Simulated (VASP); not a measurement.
**YTi with PW91 + D4: from relaxation to properties**

What structure does YTi take at this level, and what are its properties? The steps: relaxing cell and atoms (PW91 + D4), second relaxation, density, ELF and potential (PW91 + D4), bands along the symmetry lines (PW91 + D4), density of states (PW91 + D4), core levels (PW91 + D4), bands along the symmetry lines (PW91 + D4 + SOC), vibrations at Γ (PW91 + D4) and band structure (PW91 + D4), changed input. The cell is generated by rule, not measured, and may not be a known phase. Left out of this account: 1 further run (elastic: elastic constants of a metal on too coarse a mesh).

Method: PW91 with D4; plane waves and PAW (Y_sv, Ti_sv), in the first sound run; inputs show where later runs differ, in VASP 6.6.1.

## Step 1: The structure

Before any relaxation, the start is as follows. Symmetry: Pm-3m, No. 221, cubic system. The conventional cell has a = 3.567 Å, b = 3.567 Å, c = 3.567 Å, α = 90.00°, β = 90.00°, γ = 90.00°. Y has 8 Ti at 3.09 Å nearest. Nearest to Ti lie 8 Y at 3.09 Å. Farther neighbours are not listed.

Coordinates:

```cif
data_structure
_symmetry_space_group_name_H-M 'Pm-3m'
_symmetry_Int_Tables_number 221
_cell_length_a 3.5667
_cell_length_b 3.5667
_cell_length_c 3.5667
_cell_angle_alpha 90.000
_cell_angle_beta 90.000
_cell_angle_gamma 90.000
_cell_volume 45.37
loop_
_atom_site_label
_atom_site_type_symbol
_atom_site_symmetry_multiplicity
_atom_site_Wyckoff_symbol
_atom_site_fract_x
_atom_site_fract_y
_atom_site_fract_z
_atom_site_occupancy
Y1 Y 1 b 0.50000 0.50000 0.50000 1
Ti1 Ti 1 a 0.00000 0.00000 0.00000 1
```

## Step 2: Relaxing cell and atoms (PW91 + D4)

Properties are meant for the cell that this level of theory prefers, so cell and atoms are relaxed first (ISIF = 3) until forces and stress are small; EDIFFG sets the threshold. PW91 is the forerunner of PBE and gives much the same. A dispersion term adds the long-range attraction that semilocal functionals lack. D4 lets the coefficients depend on atomic charges too.

File INCAR:

```
SYSTEM = YTi
PREC = Accurate
ENCUT = 400
EDIFF = 1E-06
NELM = 100
ISMEAR = 1
SIGMA = 0.2
LREAL = .FALSE.
ALGO = Normal
GGA = 91
IVDW = 13
VDW_S6 = 1
VDW_S8 = 0.77283111
VDW_A1 = 0.39581542
VDW_A2 = 4.93405761
LORBIT = 11
LWAVE = .FALSE.
LCHARG = .FALSE.
IBRION = 2
NSW = 60
ISIF = 3
EDIFFG = -0.01
```

File POSCAR:

```
YTi
1.0
    3.5666608800      0.0000000000      0.0000000000
    0.0000000000      3.5666608800      0.0000000000
    0.0000000000      0.0000000000      3.5666608800
Y Ti
1 1
Direct
    0.5000000000      0.5000000000      0.5000000000
    0.0000000000      0.0000000000      0.0000000000
```

File KPOINTS:

```
Automatic mesh
0
Gamma
6 6 6
0 0 0
```

PAW data sets: Y_sv and Ti_sv (PBE family, release 64).

Started as:

```
mpirun -np 1 vasp_std
```

What it wrote:

```text
[banner, memory and clock lines left out]
running    1 mpi-ranks, on    1 nodes
 distrk:  each k-point on    1 cores,    1 groups
 distr:  one band on    1 cores,    1 groups

 POSCAR found type information on POSCAR Y Ti
 POSCAR found :  2 types and       2 ions
|                                                                             |
|               ----> ADVICE to this user running VASP <----                  |
|                                                                             |
|     You enforced a specific xc type in the INCAR file but a different       |
|     [... a line on the potential file left out ...]
|     I HOPE YOU KNOW WHAT YOU ARE DOING!                                     |
|                                                                             |

 LDA part: xc-table for (Slater(with rela. corr.)+CA(PZ))
 , standard interpolation
 POSCAR, INCAR and KPOINTS ok, starting setup
 FFT: planning ... GRIDC
 FFT: planning ... GRID_SOFT
 FFT: planning ... GRID
 WAVECAR not read
 entering main loop
       N       E                     dE             d eps       ncg     rms          rms(c)
DAV:   1     0.161407543042E+03    0.16141E+03   -0.10254E+04   600   0.133E+03
DAV:   2    -0.106695185523E+01   -0.16247E+03   -0.16100E+03   621   0.389E+02
DAV:   3    -0.146738947734E+02   -0.13607E+02   -0.13408E+02  1149   0.863E+01
DAV:   4    -0.149654236943E+02   -0.29153E+00   -0.29039E+00   685   0.122E+01
DAV:   5    -0.149774732446E+02   -0.12050E-01   -0.12049E-01   993   0.191E+00    0.332E+01
DAV:   6    -0.143636964410E+02    0.61378E+00   -0.29536E+01   803   0.326E+01    0.104E+01
DAV:   7    -0.137247038362E+02    0.63899E+00   -0.20038E+01   782   0.239E+01    0.149E+01
DAV:   8    -0.134165143904E+02    0.30819E+00   -0.30611E+00   747   0.120E+01    0.149E+00
DAV:   9    -0.134195410275E+02   -0.30266E-02   -0.14717E-01   746   0.320E+00    0.455E-01
DAV:  10    -0.134199907166E+02   -0.44969E-03   -0.80135E-03   749   0.699E-01    0.285E-01
DAV:  11    -0.134198054025E+02    0.18531E-03   -0.29921E-03   778   0.463E-01    0.120E-01
DAV:  12    -0.134197713263E+02    0.34076E-04   -0.37700E-04   784   0.150E-01    0.551E-02
DAV:  13    -0.134197680354E+02    0.32909E-05   -0.17353E-04   824   0.816E-02    0.102E-02
DAV:  14    -0.134197673728E+02    0.66266E-06   -0.89862E-06   587   0.232E-02
   1 F= -.13789971E+02 E0= -.13787916E+02  d E =-.137900E+02
 curvature:   0.00 expect dE= 0.000E+00 dE for cont linesearch  0.000E+00
 trial: gam= 0.00000 g(F)=  0.000E+00 g(S)=  0.109E-01 ort = 0.000E+00 (trialstep = 0.100E+01)
 search vector abs. value=  0.109E-01
 bond charge predicted
       N       E                     dE             d eps       ncg     rms          rms(c)
DAV:   1    -0.136861944502E+02   -0.26643E+00   -0.51717E+00   747   0.256E+01    0.448E+00
DAV:   2    -0.136908620953E+02   -0.46676E-02   -0.67967E+00   815   0.164E+01    0.454E+00
DAV:   3    -0.134360450307E+02    0.25482E+00   -0.17760E+00   754   0.754E+00    0.831E-01
DAV:   4    -0.134280361673E+02    0.80089E-02   -0.10843E-01   946   0.178E+00    0.823E-01
DAV:   5    -0.134305030486E+02   -0.24669E-02   -0.25480E-02   866   0.816E-01    0.200E-01
DAV:   6    -0.134324312566E+02   -0.19282E-02   -0.36800E-03   933   0.283E-01    0.158E-01
DAV:   7    -0.134339938913E+02   -0.15626E-02   -0.33334E-03   782   0.259E-01    0.868E-02
DAV:   8    -0.134340091291E+02   -0.15238E-04   -0.32088E-04   885   0.944E-02    0.199E-02
DAV:   9    -0.134340169074E+02   -0.77783E-05   -0.21815E-05   755   0.305E-02    0.573E-03
DAV:  10    -0.134340179062E+02   -0.99883E-06   -0.66963E-06   810   0.136E-02
   2 F= -.13794303E+02 E0= -.13792006E+02  d E =-.433187E-02
 trial-energy change:   -0.004332  1 .order   -0.004298   -0.010918    0.002323
 step:   0.8268(harm=  0.8246)  dis= 0.00000  next Energy=   -13.794504 (dE=-0.453E-02)
 bond charge predicted
       N       E                     dE             d eps       ncg     rms          rms(c)
DAV:   1    -0.134396194818E+02   -0.56026E-02   -0.15020E-01   733   0.438E+00    0.721E-01
DAV:   2    -0.134369788527E+02    0.26406E-02   -0.12525E-01   808   0.248E+00    0.660E-01
DAV:   3    -0.134326560223E+02    0.43228E-02   -0.40644E-02   761   0.112E+00    0.188E-01
DAV:   4    -0.134323174104E+02    0.33861E-03   -0.28834E-03   935   0.380E-01    0.927E-02
DAV:   5    -0.134324205909E+02   -0.10318E-03   -0.29302E-04   777   0.889E-02    0.376E-02
DAV:   6    -0.134325014514E+02   -0.80860E-04   -0.12725E-04   782   0.497E-02    0.227E-02
DAV:   7    -0.134325270970E+02   -0.25646E-04   -0.32291E-05   984   0.313E-02    0.771E-03
DAV:   8    -0.134325335524E+02   -0.64554E-05   -0.10414E-05   782   0.156E-02    0.210E-03
DAV:   9    -0.134325338782E+02   -0.32582E-06   -0.58702E-07   328   0.527E-03
   3 F= -.13794517E+02 E0= -.13792257E+02  d E =-.454643E-02
 curvature:  -0.41 expect dE=-0.243E-06 dE for cont linesearch -0.243E-06
 trial: gam= 0.00000 g(F)=  0.419E-68 g(S)=  0.590E-06 ort =-0.802E-04 (trialstep = 0.965E+00)
 search vector abs. value=  0.590E-06
 reached required accuracy - stopping structural energy minimisation
```

Wall time 12 s (1 MPI rank of Intel Xeon 6975P-C (Granite Rapids), shared host); peak memory 0.15 GiB.

Lines that name or quote the potential files are left out of all logs, and their timing lines are given in words.

OUTCAR, selected parts (step 2):

```text
ion  position               nearest neighbor table
   1  0.500  0.500  0.500-   2 3.09   2 3.09   2 3.09   2 3.09   2 3.09   2 3.09   2 3.09   2 3.09

  LATTYP: Found a simple cubic cell.
 ALAT       =     3.5666608800

 Subroutine GETGRP returns: Found 48 space group operations
 (whereof 48 operations were pure point group operations)

The static configuration has the point symmetry O_h .

 Found     20 irreducible k-points:

   k-points           NKPTS =     20   k-points in BZ     NKDIM =     20   number of bands    NBANDS=     15

   dimension x,y,z NGX =    24 NGY =   24 NGZ =   24
   dimension x,y,z NGXF=    48 NGYF=   48 NGZF=   48

   ENCUT  =  400.0 eV  29.40 Ry    5.42 a.u.   5.82  5.82  5.82*2*pi/ulx,y,z

   NELECT =      23.0000    total number of electrons

 k-points in reciprocal lattice and weights: Automatic mesh
   0.00000000  0.00000000  0.00000000       0.005
   0.16666667  0.00000000  0.00000000       0.028
   0.33333333  0.00000000  0.00000000       0.028
   0.50000000  0.00000000  0.00000000       0.014
   0.16666667  0.16666667  0.00000000       0.056
   0.33333333  0.16666667  0.00000000       0.111
   0.50000000  0.16666667  0.00000000       0.056
   0.33333333  0.33333333  0.00000000       0.056
   0.50000000  0.33333333  0.00000000       0.056
[...]
0.50000000  0.50000000  0.33333333       0.028
   0.50000000  0.50000000  0.50000000       0.005

 average (electrostatic) potential at core
       1 -34.6786       2 -75.7186

 E-fermi :   5.2112

 k-point     1 :       0.0000    0.0000    0.0000
  band No.  band energies     occupation
    ...
      7     -16.4965      2.00000
      8     -16.4965      2.00000
      9      -0.0067      2.00000
     10       3.3960      2.00000
     11       3.3960      2.00000
     12       6.1736     -0.00000
     13       6.1736     -0.00000
     14       6.1736     -0.00000
     15       8.3263     -0.00000

 k-point     2 :       0.1667    0.0000    0.0000
  band No.  band energies     occupation
    ...
      7     -16.4918      2.00000
      8     -16.4918      2.00000
      9       0.4328      2.00000
     10       3.6306      2.00000
     11       3.6307      2.00000
     12       6.1232     -0.00000
     13       6.1232     -0.00000
     14       6.2820     -0.00000
     15       7.8912     -0.00000

 k-point     3 :       0.3333    0.0000    0.0000
  band No.  band energies     occupation
    ...
      7     -16.4823      2.00000
      8     -16.4823      2.00000
      9       1.5924      2.00000
     10       3.8538      2.00000
     11       4.2943      2.00000
     12       6.0698     -0.00000
     13       6.0698     -0.00000
     14       6.5292     -0.00000
     15       6.8395     -0.00000

  DFT-D4 for vdW energy calculation

  Edisp (eV):   -0.36198

  Total      -0.00285    -0.00285    -0.00285     0.00000     0.00000    -0.00000
  in kB      -0.09849    -0.09849    -0.09849     0.00000     0.00000    -0.00000
  external pressure =       -0.10 kB  Pullay stress =        0.00 kB

  energy-cutoff  :      400.00
  volume of cell :       46.43
      direct lattice vectors                 reciprocal lattice vectors
     3.594290159  0.000000000  0.000000000     0.278219052 -0.000000000  0.000000000
     0.000000000  3.594290159  0.000000000    -0.000000000  0.278219052  0.000000000
     0.000000000  0.000000000  3.594290159     0.000000000 -0.000000000  0.278219052

 POSITION                                       TOTAL-FORCE (eV/Angst)
 -----------------------------------------------------------------------------------
      1.79715      1.79715      1.79715         0.000000      0.000000      0.000000
      0.00000      0.00000      0.00000        -0.000000      0.000000      0.000000
 -----------------------------------------------------------------------------------
    total drift:                                0.000000      0.000000     -0.000000

  FREE ENERGIE OF THE ION-ELECTRON SYSTEM (eV)
  ---------------------------------------------------
  free  energy   TOTEN  =       -13.7945173522 eV

  energy  without entropy=      -13.7877362661  energy(sigma->0) =      -13.79225699

 reached required accuracy - stopping structural energy minimisation

 total charge
# of ion       s       p       d       f       tot
--------------------------------------------------
    1        2.294   6.262   1.175   0.021   9.752
    2        2.230   6.069   1.877   0.000  10.176
--------------------------------------------------
tot          4.524  12.331   3.052   0.021  19.928

[... 3 further parts left out ...]
```

CONTCAR:

```
YTi
   1.00000000000000
     3.5942901589201890    0.0000000000000000    0.0000000000000000
     0.0000000000000000    3.5942901589201890    0.0000000000000000
     0.0000000000000000    0.0000000000000000    3.5942901589201890
  Y               Ti
     1     1
Direct
     0.5000000000000000    0.5000000000000000    0.5000000000000000
     0.0000000000000000    0.0000000000000000    0.0000000000000000
```

This run has no spin polarisation. Its electron count is odd, so without a moment it is a metal by construction. The k-mesh is coarse for a metal. The PAW data sets were made with PBE, which is usual practice but a small mismatch for other functionals. Dispersion corrections of this kind ignore metallic screening and tend to overbind metals. The run keeps the 48 symmetry operations of its start, so it cannot find a distortion of lower symmetry.

Step by step:

```tsv
step	energy less that of the first step (eV)	largest force (eV/Å)	pressure (GPa)	volume (Å³)
1	0.0000	0.0000	1.37	45.37
2	-0.0043	0.0000	-0.28	46.66
3	-0.0045	0.0000	-0.01	46.43
```

```tsv
conventional cell, symmetrised	before	after	change
a (Å)	3.567	3.594	+0.8 %
b (Å)	3.567	3.594	+0.8 %
c (Å)	3.567	3.594	+0.8 %
volume (Å³/atom)	22.69	23.22	+2.3 %
```

Final coordinates:

```xyz
2
Lattice="3.5943 0.0000 0.0000 0.0000 3.5943 0.0000 0.0000 0.0000 3.5943" Properties=species:S:1:pos:R:3 pbc="T T T"
Y     1.7971    1.7971    1.7971
Ti    0.0000    0.0000    0.0000
```

Numbers from this step:

```yaml
electrons: 23
bands: 15
irreducible_k_points: 20
symmetry_operations: 48
free_energy_toten: -13.79 eV
energy_at_zero_smearing: -13.79 eV
fermi_energy: 5.211 eV
pressure: -0.009849 GPa
metallic: yes
scf_cycles_over_all_ionic_steps: 33
```

It ends with forces that vanish by symmetry and a pressure of -0.01 GPa.

(Part 1 of 5 ends here.)

[Lines on the potential files, build, host, timing and source positions are cut from VASP's logs without a mark.]

[Logs are printed without paths, hosts, clocks, repeated set-up lines and the standing remarks that a program may print on its own settings, such as how far it seeks lower states.]

[Hosts, paths, dates, database ids (printed as entryN), source tags and the programs' standing remarks are cut or masked in the printed files.]

[A measured line is paired with the nearest computed mode of its activity, which favours agreement.]

[In band tables of VASP the shares of atoms and orbitals are scaled to a sum of 1 inside the atoms' spheres.]
